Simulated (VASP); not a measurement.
# Na3SBr (Pm-3m) in VASP: a series of runs

Na3SBr is run at these levels: PBEsol; tasks: single point.

Program: VASP 6.6.1. These are calculated values, not measurements. Logs are shortened: lines on timing, memory, paths and dates and some standing lists are left out, and cuts for length are marked.

### Step 1. The cell of the first run

The structure is cubic, space group Pm-3m (No. 221). Conventional cell: a = 5.170 Å, b = 5.170 Å, c = 5.170 Å, α = 90.00°, β = 90.00°, γ = 90.00°. Within 4.8 Å of Br (site symmetry m-3m) lie 12 Na at 3.66 Å and 8 S at 4.48 Å. S (site symmetry m-3m) has 6 Na at 2.59 Å within 3.4 Å. Na (site symmetry 4/mmm) has 2 S at 2.59 Å within 3.4 Å.

### Step 2. Single point, PBEsol

INCAR reads:

```
SYSTEM = Na3SBr
ALGO = Normal ; EDIFF = 1E-6
ENCUT = 500 ; GGA = PS
GGA_COMPAT = .FALSE. ; ISIF = 2
ISMEAR = 0 ; LASPH = .TRUE.
LCHARG = .FALSE. ; LREAL = .FALSE.
LWAVE = .FALSE. ; NBANDS = 25
NELM = 120 ; PREC = Accurate
SIGMA = 0.02
```

KPOINTS reads:

```
k-points
0
G
  5 5 5
  0 0 0
```

POSCAR reads:

```
Na3SBr
1.0
    5.1700108238      0.0000000000      0.0000000000
    0.0000000000      5.1700108238      0.0000000000
    0.0000000000      0.0000000000      5.1700108238
Br S Na
1 1 3
Direct
    0.0000000000      0.0000000000      0.0000000000
    0.5000000000      0.5000000000      0.5000000000
    0.5000000000      0.5000000000      0.0000000000
    0.0000000000      0.5000000000      0.5000000000
    0.5000000000      0.0000000000      0.5000000000
```

Potentials or basis: VASP PAW PBE potentials, release 64 (Br, S, Na_pv).

Launch:

```bash
cat potpaw_PBE.64/Br/POTCAR potpaw_PBE.64/S/POTCAR potpaw_PBE.64/Na_pv/POTCAR > POTCAR
mpirun -np 1 vasp_std > vasp.out
```

OUTCAR:

```text
SYSTEM = Na3SBr
   EDIFF = 1E-6
   ENCUT = 500
   GGA = PS
   ISIF = 2
   ISMEAR = 0
   LASPH = .TRUE.
   LREAL = .FALSE.
   NELM = 120
   PREC = Accurate

 ion  position               nearest neighbor table
   1  0.000  0.000  0.000-
   2  0.500  0.500  0.500-   3 2.59   4 2.59   5 2.59   3 2.59   5 2.59   4 2.59
   3  0.500  0.500  0.000-   2 2.59   2 2.59
   4  0.000  0.500  0.500-   2 2.59   2 2.59
   5  0.500  0.000  0.500-   2 2.59   2 2.59

  LATTYP: Found a simple cubic cell.
 ALAT       =     5.1700108238

  Lattice vectors:

 A1 = (   5.1700108238,   0.0000000000,   0.0000000000)
 A2 = (   0.0000000000,   5.1700108238,   0.0000000000)
 A3 = (   0.0000000000,   0.0000000000,   5.1700108238)

Analysis of symmetry for initial positions (statically):
=====================================================================
 Subroutine PRICEL returns:
 Original cell was already a primitive cell.

 Routine SETGRP: Setting up the symmetry group for a
 simple cubic supercell.

 Subroutine GETGRP returns: Found 48 space group operations
 (whereof 48 operations were pure point group operations)
 out of a pool of 48 trial point group operations.

The static configuration has the point symmetry O_h .

Analysis of symmetry for dynamics (positions and initial velocities):
=====================================================================
 Subroutine PRICEL returns:
 Original cell was already a primitive cell.

 Routine SETGRP: Setting up the symmetry group for a
 simple cubic supercell.

 Subroutine GETGRP returns: Found 48 space group operations
 (whereof 48 operations were pure point group operations)
 out of a pool of 48 trial point group operations.

The dynamic configuration has the point symmetry O_h .

 Subroutine INISYM returns: Found 48 space group operations
 (whereof 48 operations are pure point group operations),
 and found     1 'primitive' translations

----------------------------------------------------------------------------------------

                                     Primitive cell

  volume of cell :     138.1893

  direct lattice vectors                    reciprocal lattice vectors
     5.170010824  0.000000000  0.000000000     0.193423193  0.000000000  0.000000000
     0.000000000  5.170010824  0.000000000     0.000000000  0.193423193  0.000000000
     0.000000000  0.000000000  5.170010824     0.000000000  0.000000000  0.193423193

  length of vectors
     5.170010824  5.170010824  5.170010824     0.193423193  0.193423193  0.193423193

  position of ions in fractional coordinates (direct lattice)
     0.000000000  0.000000000  0.000000000
     0.500000000  0.500000000  0.500000000
     0.500000000  0.500000000  0.000000000
     0.000000000  0.500000000  0.500000000
     0.500000000  0.000000000  0.500000000

  ion indices of the primitive-cell ions
   primitive index   ion index
                 1           1
                 2           2
                 3           3
                 4           4
                 5           5

----------------------------------------------------------------------------------------

 KPOINTS: k-points

Automatic generation of k-mesh.
 Grid dimensions read from file:
 generate k-points for:    5    5    5

 Generating k-lattice:

  Cartesian coordinates                     Fractional coordinates (reciprocal lattice)
     0.038684639  0.000000000  0.000000000     0.200000000  0.000000000  0.000000000
     0.000000000  0.038684639  0.000000000     0.000000000  0.200000000  0.000000000
     0.000000000  0.000000000  0.038684639     0.000000000  0.000000000  0.200000000

  Length of vectors
     0.038684639  0.038684639  0.038684639

  Shift w.r.t. Gamma in fractional coordinates (k-lattice)
     0.000000000  0.000000000  0.000000000

 Subroutine IBZKPT returns following result:
 ===========================================

 Found     10 irreducible k-points:

 Following reciprocal coordinates:
            Coordinates               Weight
  0.000000  0.000000  0.000000      1.000000
  0.200000  0.000000  0.000000      6.000000
  0.400000  0.000000  0.000000      6.000000
  0.200000  0.200000  0.000000     12.000000
  0.400000  0.200000  0.000000     24.000000
  0.400000  0.400000  0.000000     12.000000
  0.200000  0.200000  0.200000      8.000000
  0.400000  0.200000  0.200000     24.000000
  0.400000  0.400000  0.200000     24.000000
  0.400000  0.400000  0.400000      8.000000
   k-points           NKPTS =     10   k-points in BZ     NKDIM =     10   number of bands    NBANDS=     25
   number of dos      NEDOS =    301   number of ions     NIONS =      5
   total plane-waves  NPLWV =  64000
   dimension x,y,z NGX =    40 NGY =   40 NGZ =   40
   dimension x,y,z NGXF=    80 NGYF=   80 NGZF=   80
   ions per type =               1   1   3
   NGX,Y,Z   is equivalent  to a cutoff of  12.86, 12.86, 12.86 a.u.
   NGXF,Y,Z  is equivalent  to a cutoff of  25.72, 25.72, 25.72 a.u.
 SYSTEM =  Na3SBr
   PREC   = accura    normal or accurate (medium, high low for compatibility)
   ISTART =      0    job   : 0-new  1-cont  2-samecut
   ICHARG =      2    charge: 1-file 2-atom 10-const
   ISPIN  =      1    spin polarized calculation?
   LNONCOLLINEAR =      F non collinear calculations
   LSORBIT =      F    spin-orbit coupling
   LASPH  =      T    aspherical Exc in radial PAW
   ENCUT  =  500.0 eV  36.75 Ry    6.06 a.u.   9.43  9.43  9.43*2*pi/ulx,y,z
   NELM   =    120;   NELMIN=  2; NELMDL= -5     # of ELM steps
   EDIFF  = 0.1E-05   stopping-criterion for ELM
   LREAL  =      F    real-space projection
   EDIFFG = 0.1E-04   stopping-criterion for IOM
   NSW    =      0    number of steps for IOM
   IBRION =     -1    ionic relax: 0-MD 1-quasi-New 2-CG
   NFREE  =      0    steps in history (QN), initial steepest desc. (CG)
   ISIF   =      2    stress and relaxation
   ISYM   =      2    0-nonsym 1-usesym 2-fastsym
   POTIM  = 0.5000    time-step for ionic-motion
   TEBEG  =    0.0;   TEEND  =   0.0 temperature during run
   PSTRESS=    0.0 pullay stress
   NELECT =      34.0000    total number of electrons
   NUPDOWN=      -1.0000    fix difference up-down
   EMIN   =  10.00;   EMAX   =-10.00  energy-range for DOS
   EFERMI =   0.00;   METHOD = LEGACY
   ISMEAR =     0;   SIGMA  =   0.02  broadening in eV -4-tet -1-fermi 0-gaus
   EFERMI_NEDOS =   21; number of points for ismear=-14 and -15
   IALGO  =     38    algorithm
   IMIX   =      4    mixing-type and parameters
     AMIX     =   0.40;   BMIX     =  1.00
     AMIX_MAG =   1.60;   BMIX_MAG =  1.00
  volume/ion in A,a.u.               =      27.64       186.51
  Fermi-wavevector in a.u.,A,eV,Ry     =   1.025832  1.938542 14.317844  1.052332
  Thomas-Fermi vector in A             =   2.159693
   LORBIT       =      0    0 simple, 1 ext, 2 COOP (PROOUT), +10 PAW based schemes
   GGA     = PS    functional components
   LHFCALC =     F    Hartree Fock is set to
   AEXX    =    0.0000 exact exchange contribution
   IVDW    =     0    specifies the selected vdW correction
   LEPSILON=     F    determine dielectric tensor
   LRPA    =     F    only Hartree local field effects (RPA)
 non-spin polarized calculation
 Gauss-broadening in eV      SIGMA  =   0.02
  energy-cutoff  :      500.00
  volume of cell :      138.19
 maximum number of plane-waves:      3535
 NGX is ok and might be reduce to    40
   NGX = 19   NGY = 19   NGZ = 19

 number of electron      34.0000065 magnetization

 Free energy of the ion-electron system (eV)
  ---------------------------------------------------
  ext. energy  EPLUGINS =         0.00000000
  ---------------------------------------------------
  free energy    TOTEN  =       -16.15479819 eV

  energy without entropy =      -16.15479819  energy(sigma->0) =      -16.15479819

 E-fermi :  -0.4127     XC(G=0):  -7.5028

 val. band max:       -0.5968371356   @ k =   0.0000   0.0000   0.0000
 cond. band min:       1.9086986540   @ k =   0.0000   0.0000   0.0000
 fundamental gap:      2.5055357897
 Fermi energy:        -0.4126878796

 k-point     1 :       0.0000    0.0000    0.0000
  band No.  band energies     occupation
      1     -22.6243      2.00000
      2     -22.6243      2.00000
      3     -22.6243      2.00000
      4     -22.6156      2.00000
      5     -22.6156      2.00000
      6     -22.6156      2.00000
[... 17 lines left out ...]
     24       8.7243      0.00000
     25       8.7243      0.00000

 k-point     2 :       0.2000    0.0000    0.0000
  band No.  band energies     occupation
      1     -22.6234      2.00000
      2     -22.6232      2.00000
      3     -22.6232      2.00000
      4     -22.6162      2.00000
      5     -22.6162      2.00000
      6     -22.6158      2.00000
[... 17 lines left out ...]
     24       8.2328      0.00000
     25       8.2336      0.00000

 k-point     3 :       0.4000    0.0000    0.0000
  band No.  band energies     occupation
      1     -22.6219      2.00000
      2     -22.6208      2.00000
      3     -22.6208      2.00000
      4     -22.6177      2.00000
      5     -22.6177      2.00000
      6     -22.6160      2.00000
[... 17 lines left out ...]
     24       7.5827      0.00000
     25       7.5827      0.00000

 k-point     4 :       0.2000    0.2000    0.0000
  band No.  band energies     occupation
      1     -22.6256      2.00000
      2     -22.6222      2.00000
      3     -22.6209      2.00000
      4     -22.6180      2.00000
      5     -22.6165      2.00000
      6     -22.6131      2.00000
[... 17 lines left out ...]
     24       7.4958      0.00000
     25       8.4623      0.00000
[... 85 lines left out ...]
 k-point     8 :       0.4000    0.2000    0.2000
  band No.  band energies     occupation
      1     -22.6273      2.00000
      2     -22.6251      2.00000
      3     -22.6237      2.00000
      4     -22.6146      2.00000
      5     -22.6121      2.00000
      6     -22.6102      2.00000
[... 17 lines left out ...]
     24       8.1586      0.00000
     25       8.9528      0.00000

 k-point     9 :       0.4000    0.4000    0.2000
  band No.  band energies     occupation
      1     -22.6307      2.00000
      2     -22.6262      2.00000
      3     -22.6258      2.00000
      4     -22.6114      2.00000
      5     -22.6111      2.00000
      6     -22.6066      2.00000
[... 17 lines left out ...]
     24       8.7534      0.00000
     25       9.6884      0.00000

 k-point    10 :       0.4000    0.4000    0.4000
  band No.  band energies     occupation
      1     -22.6309      2.00000
      2     -22.6304      2.00000
      3     -22.6304      2.00000
      4     -22.6068      2.00000
      5     -22.6068      2.00000
      6     -22.6064      2.00000
[... 17 lines left out ...]
     24       8.6592      0.00000
     25       9.1186      0.00000

------------------------ aborting loop because EDIFF is reached ----------------------------------------

  FORCE on cell =-STRESS in cart. coord.  units (eV):
  Direction    XX          YY          ZZ          XY          YZ          ZX
  --------------------------------------------------------------------------------------
  -------------------------------------------------------------------------------------
  Total        0.3397653      0.3397653      0.3397653      0.0000000     -0.0000000      0.0000000
  in kB        3.9392657      3.9392657      3.9392657      0.0000000     -0.0000000      0.0000000
  external PRESSURE =       3.9392657 kB  Pullay stress =       0.0000000 kB

 VOLUME and BASIS-vectors are now :
 -----------------------------------------------------------------------------
  energy-cutoff  :      500.00
  volume of cell :      138.19
      direct lattice vectors                 reciprocal lattice vectors
     5.170010824  0.000000000  0.000000000     0.193423193  0.000000000  0.000000000
     0.000000000  5.170010824  0.000000000     0.000000000  0.193423193  0.000000000
     0.000000000  0.000000000  5.170010824     0.000000000  0.000000000  0.193423193

 POSITION                                       TOTAL-FORCE (eV/Angst)
 -----------------------------------------------------------------------------------
      0.00000      0.00000      0.00000         0.000000      0.000000      0.000000
      2.58501      2.58501      2.58501         0.000000      0.000000      0.000000
      2.58501      2.58501      0.00000         0.000000      0.000000      0.000000
      0.00000      2.58501      2.58501         0.000000      0.000000      0.000000
      2.58501      0.00000      2.58501         0.000000      0.000000      0.000000
 -----------------------------------------------------------------------------------
    total drift:                               -0.000000      0.000000     -0.000000

  FREE ENERGIE OF THE ION-ELECTRON SYSTEM (eV)
  ---------------------------------------------------
  free  energy   TOTEN  =       -16.1547981940 eV

  energy  without entropy=      -16.1547981940  energy(sigma->0) =      -16.15479819
```

It took 63 s on 1 thread of Intel Xeon 8259CL, shared host; peak memory 0.24 GiB.

What came out:

```yaml
Free_energy: -16.1548 eV
Pressure: 0.4 GPa
Band_gap_on_the_k_mesh: 2.51 eV
```

Levels at points of the mesh, in eV from the valence-band top:
| k point | band 15 | band 16 | band 17 | band 18 | band 19 | band 20 |
| --- | --- | --- | --- | --- | --- | --- |
| (0.00, 0.00, 0.00) | 0.00 | 0.00 | 0.00 | 2.51 | 5.16 | 5.16 |

Caveat: the PAW data sets were made with another functional, which shifts forces and pressure a little.

### Step 3. Single point, PBEsol

This run uses another cell than the first one, of 28.48 Å³/atom.

INCAR reads:

```
PREC = Accurate
ENCUT = 500
EDIFF = 1E-6
ISMEAR = 0
SIGMA = 0.02
LREAL = False
LASPH = True
NELM = 120
ALGO = Normal
ISIF = 2
LWAVE = False
LCHARG = False
GGA = PS
NBANDS = 25
GGA_COMPAT = False
```

KPOINTS reads:

```
Automatic mesh
0
Gamma
  5 5 5
```

POSCAR: that of step 2 with these lines changed.

```diff
@@ -2,5 +2,5 @@
 1.0
-    5.1700108238      0.0000000000      0.0000000000
-    0.0000000000      5.1700108238      0.0000000000
-    0.0000000000      0.0000000000      5.1700108238
+    5.2219742134      0.0000000000      0.0000000000
+    0.0000000000      5.2219742134      0.0000000000
+    0.0000000000      0.0000000000      5.2219742134
 Br S Na
```

Potentials or basis: VASP PAW PBE potentials, release 64 (Br, S, Na_pv).

Launch:

```bash
cat potpaw_PBE.64/Br/POTCAR potpaw_PBE.64/S/POTCAR potpaw_PBE.64/Na_pv/POTCAR > POTCAR
mpirun -np 1 vasp_std > vasp.out
```

Run time: 63 s. Hardware: 1 thread of Intel Xeon 8259CL, shared host; peak memory 0.25 GiB.

It converged, with:

```yaml
Free_energy: -16.1577 eV
Pressure: -0.2 GPa
Band_gap_on_the_k_mesh: 2.46 eV
```

Levels at points of the mesh, in eV from the valence-band top:
```csv
k point,band 14,band 15,band 16,band 17,band 18,band 19,band 20,band 21
"(0.00, 0.00, 0.00)",-1.26,0.00,0.00,0.00,2.46,5.14,5.14,8.03
```

Caveat: the PAW data sets were made with another functional, which shifts forces and pressure a little.
